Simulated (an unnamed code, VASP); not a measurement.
# SnSe in two plane-wave programs, part 2 of 2

Aim: how closely do two programs agree when they are given the same cell, functional and k mesh? The cell is generated by rule, not measured, and may not be a known phase. The cell is taken from a series of runs on this material, whose earlier steps may have relaxed, scaled, displaced or heated it; both programs get it as it stands.

VASP 6.6.1 and the unnamed code.

So far: The structure; VASP: zone-centre phonons, LDA.

The structure was built from a prototype and need not be the compound's stable phase.

## (3) the unnamed code: zone-centre phonons, LDA

Level of this step: the unnamed code beside VASP: Kohn-Sham DFT, plane waves, LDA (unnamed code).

Unnamed-code runs on norm-conserving files, of PseudoDojo where its log says so.

The same cell, functional (in two slightly different forms) and mesh now go to the unnamed code, which takes its cutoff from its data sets.

Contents of input.yaml:

```yaml
crystal:
  lattice:
    - [4.9681846845, 0.0, 0.0]
    - [-2.4840923423, 4.3025741475, 0.0]
    - [0.0, 0.0, 5.925952986]
  atoms:
    - { symbol: Sn, position: [0.3333333333, 0.6666666667, -0.0623402283] }
    - { symbol: Sn, position: [0.6666666667, 0.3333333333, 0.4376597717] }
    - { symbol: Se, position: [0.3333333333, 0.6666666667, 0.4373402283] }
    - { symbol: Se, position: [0.6666666667, 0.3333333333, 0.9373402283] }
kpoints:
  mp_grid: { grid: [10, 10, 6] }
hamiltonian:
  xc: lda
  pseudopotentials: { kind: nc, accuracy: standard }
scf:
  occupations: { method: fixed }
output:
  eigenvalues: true
phonons:
  method: dfpt
```

Command:

```
$ dft run input.yaml --threads 4 --pin off --max-ram 16384MiB --backend cpu --events-out ev --progress --plain --runs-dir out
```

Log:

```text
Engine: dft, aarch64-unknown-linux-gnu
Pseudopotentials: kind: nc
Pseudopotential: Sn, nc, valence charge 14, recommended cutoff 979.609905 eV (normal), Sn.nc.paw (PseudoDojo's, or run here from an input of PseudoDojo's; its table is named by hamiltonian.pseudopotentials.accuracy)
Pseudopotential: Se, nc, valence charge 16, recommended cutoff 1170.089609 eV (normal), Se.nc.paw (PseudoDojo's, or run here from an input of PseudoDojo's; its table is named by hamiltonian.pseudopotentials.accuracy)
Functional definition: SPW92
  exchange = slater_x
  correlation = pw_c
Crystal: 4 atoms, lattice volume = 126.673 Å³
Basis set: ecut = 1170.089609 eV, 11553 PW (Γ), exchange–correlation on 120×120×144 points (8 copies of the dense FFT grid, shifted against one another)
Bands: 36, of which v1, the nominal top of the filled ones, is band 30 counted from 1 (29 counted from 0)
Symmetry: 12 space group operations
k-points: 172 of 600 (irreducible under 2 space group operations, time reversal used)
Non-local potential: Sn, projectors of the file, l = 0: 2, l = 1: 2, l = 2: 2
Non-local potential: Se, projectors of the file, l = 0: 2, l = 1: 2, l = 2: 2
Initial density: superposition of atomic densities (chi_scale 0.1, normalization cell, long waves kept (reshape's long-wave potential 0.00 eV rms))
Initial wavefunctions: pseudopotential atomic-orbital guess
Functional: x = slater, c = lda
SCF iter   1: F=—  HF=-10873.074512 eV  |F-HF|=—  |Δ(HF+E_count)|=         —  Δρ=2.93e-2  dr2=1.25e0  ethr=3.10e-3  ⟨swp⟩=5.1  Hψ=20443  notcnv=0  defer=647
preconditioner: auto → Resta (q_TF=auto, 2.409 Å⁻¹)  ε∞=4.1  [insulator: Δε(μ)=0.198 eV  Ē_g=8.394 eV  n_scr=22 (ndim 8)  ℏωp=14.8 eV  f_vac=0.122  ε∞_Penn≈4.1]
SCF iter   2: F=—  HF=-10872.642240 eV  |F-HF|=—  |Δ(HF+E_count)|=   4.32e-1  Δρ=1.27e-2  dr2=2.17e-1  ethr=2.09e-3  ⟨swp⟩=3.7  Hψ=10745  notcnv=0  defer=664
SCF iter   3: F=—  HF=-10872.564713 eV  |F-HF|=—  |Δ(HF+E_count)|=   7.75e-2  Δρ=3.58e-3  dr2=2.36e-2  ethr=3.61e-4  ⟨swp⟩=3.6  Hψ=11421  notcnv=0  defer=683
SCF iter   4: F=—  HF=-10872.559029 eV  |F-HF|=—  |Δ(HF+E_count)|=   5.68e-3  Δρ=9.05e-4  dr2=1.88e-3  ethr=3.94e-5  ⟨swp⟩=2.1  Hψ=7388  notcnv=0  defer=688
SCF iter   5: F=—  HF=-10872.558913 eV  |F-HF|=—  |Δ(HF+E_count)|=   1.16e-4  Δρ=2.76e-4  dr2=1.70e-4  ethr=3.13e-6  ⟨swp⟩=2.4  Hψ=8601  notcnv=0  defer=686
SCF iter   6: F=—  HF=-10872.559053 eV  |F-HF|=—  |Δ(HF+E_count)|=   1.41e-4  Δρ=8.83e-5  dr2=7.28e-6  ethr=2.83e-7  ⟨swp⟩=2.0  Hψ=7355  notcnv=0  defer=683
SCF iter   7: F=—  HF=-10872.559030 eV  |F-HF|=—  |Δ(HF+E_count)|=   2.39e-5  Δρ=9.30e-6  dr2=8.33e-8  ethr=1.21e-8  ⟨swp⟩=2.1  Hψ=9471  notcnv=0  defer=656
SCF iter   8: F=—  HF=-10872.558670 eV  |F-HF|=—  |Δ(HF+E_count)|=   3.59e-4  Δρ=3.71e-6  dr2=7.96e-9  ethr=1.39e-10  ⟨swp⟩=2.2  Hψ=10853  notcnv=0  defer=628
SCF iter   9: F=—  HF=-10872.558670 eV  |F-HF|=—  |Δ(HF+E_count)|=  6.29e-10  Δρ=4.39e-7  dr2=1.70e-10  ethr=1.33e-11  ⟨swp⟩=2.0  Hψ=11072  notcnv=0  defer=628
SCF iter  10: F=-10872.558670 eV  HF=-10872.558670 eV  |F-HF|=7.28e-12  |Δ(HF+E_count)|=  1.29e-10  Δρ=1.40e-7  dr2=2.68e-11  ethr=1.00e-12  ⟨swp⟩=16.0  Hψ=45067  notcnv=0
SCF 1 converged in 10 iterations: F = -10872.558670 eV  dr2 = 2.68e-11
DFPT response loops at Γ: preconditioner auto → none (the input reference at scf.mixing.eps_inf says where Resta's filter doesn't serve); β = 0.50; Broyden in place of MSR1
SCF converged after 10 iterations
Free energy (F): -10872.558670 eV
Harris-Foulkes:  -10872.558670 eV  (|F-HF|=7.28e-12)
Internal energy: -10872.558670 eV  (E = F + TS)
E sigma→0 (E₀):  -10872.558670 eV
Fermi energy:    7.713061 eV
--- Per-component energies (eV) ---
  E_band       = -1058.920337
  E_kinetic    = 6808.027496
  E_local      = -9107.662797  (includes V_loc(G=0)·N_el)
  E_nonlocal   = -3979.401892
  E_hartree    = 3411.780512
  E_xc         = -2478.284544
  E_vxc        = -1603.444117  (∫ρ·V_xc dr)
  E_ewald      = -5527.017445
  E_smearing   = -0.000000  (= −TS)
  E_closure    = -0.000000  (closes the sum)
  Σ components = -10872.558670   (vs F -10872.558670, Δ=0.00e0)
--- Band table (eV; the first three rows and the last of 172) ---
  k-point 0: bands = [... 26 lower, 3.5635, 5.0041, 5.0041, 5.0506, 8.4089, 8.4089, 10.1557, 10.1557, ... 2 higher]
  k-point 1: bands = [... 26 lower, 3.6479, 4.8988, 4.8988, 5.6391, 8.4166, 8.4166, 9.9078, 9.9078, ... 2 higher]
  k-point 2: bands = [... 26 lower, 4.2618, 4.6123, 4.6123, 6.6215, 8.5376, 8.5376, 9.1185, 9.3800, ... 2 higher]
  k-point 171: bands = [... 26 lower, 4.1886, 4.3126, 5.9733, 6.9910, 8.7454, 9.7671, 10.9125, 11.0953, ... 2 higher]
--- Phonons (Γ-DFPT): 4 representative perturbations + reference, on 172 of 600 k-points (Σ response iterations 13) ---
  k mesh reduced under 2 symmetry operations, with k and −k counted as one. Each operation leaves every solved perturbation unchanged. A smaller set is not used because it would not reduce the number of displacements times k-points to solve
  ASR residual: 4.353e-4 → 0.000e0 eV/Å²; symmetrization residual: 1.552e-4 eV/Å²
  ASR residual per site (eV/Å²): 4.35e-4 4.35e-4 3.23e-4 3.23e-4
  Γ frequencies (cm⁻¹): 0.00 0.00 0.00 22.73 45.63 45.63 64.32 88.85 125.00 125.00 125.84 125.84
  non-analytic LO–TO correction: not included (Born effective charges unavailable; polar crystals: no LO–TO splitting at Γ)
```

It took 7.4 min on 4 threads of Arm Neoverse V1, shared host; peak memory 7.4 GiB.

Reading the cycles: dr2 is the Hartree energy of the density residual (eV), the measure of convergence; HF is the Harris–Foulkes estimate of the energy, which meets the free energy F at convergence.

## (4) Side by side

Known differences besides the potentials themselves: the two LDA forms differ slightly; fixed occupations in the unnamed code, narrow Gaussian smearing in VASP; the data sets hold 60 valence electrons in the unnamed code (on norm-conserving files, of PseudoDojo where its log says so) and 40 in VASP; the cutoff is 1170.09 eV in the unnamed code and 500 eV in VASP; VASP's log shows a relativistic correction to its local exchange, the unnamed code's none. Total energies have different zeros and are not compared.

The two programs side by side:

```csv
quantity,unnamed code,VASP,difference
optical mode 1 (cm⁻¹),22.7,21.8,+1.0
optical mode 2 to 3 (cm⁻¹),45.6,46.9,-1.2
optical mode 4 (cm⁻¹),64.3,64.3,+0.09 %
optical mode 5 (cm⁻¹),88.8,89.2,-0.36 %
optical mode 6 to 7 (cm⁻¹),125.0,125.2,-0.14 %
optical mode 8 to 9 (cm⁻¹),125.8,126.1,-0.22 %
```

Modes are paired by rising frequency, not by their patterns, so a pair may set unlike modes beside each other; they are those without the splitting of longitudinal modes.

## (5) Results

```json
{
  "r.m.s. difference of the optical zone-centre modes, each program's sorted by frequency (zone-centre phonons, LDA)": "0.70 cm⁻¹"
}
```

The r.m.s. difference of the optical zone-centre modes, each program's sorted by frequency is 0.70 cm⁻¹ (zone-centre phonons, LDA). The data sets hold unlike numbers of valence electrons (60 in the unnamed code and 40 in VASP), so part of the differences may come from the potentials. How closely two codes agree says nothing of how well the functional describes the real material.

[Lines on the potential files, build, host, timing and source positions are cut from VASP's logs without a mark.]

[Logs are printed without paths, hosts, clocks, repeated set-up lines and the standing remarks that a program may print on its own settings, such as how far it seeks lower states.]

[Hosts, paths, dates, database ids (printed as entryN), source tags and the programs' standing remarks are cut or masked in the printed files.]

[VASP runs that did not converge can be left out without a line of their own.]
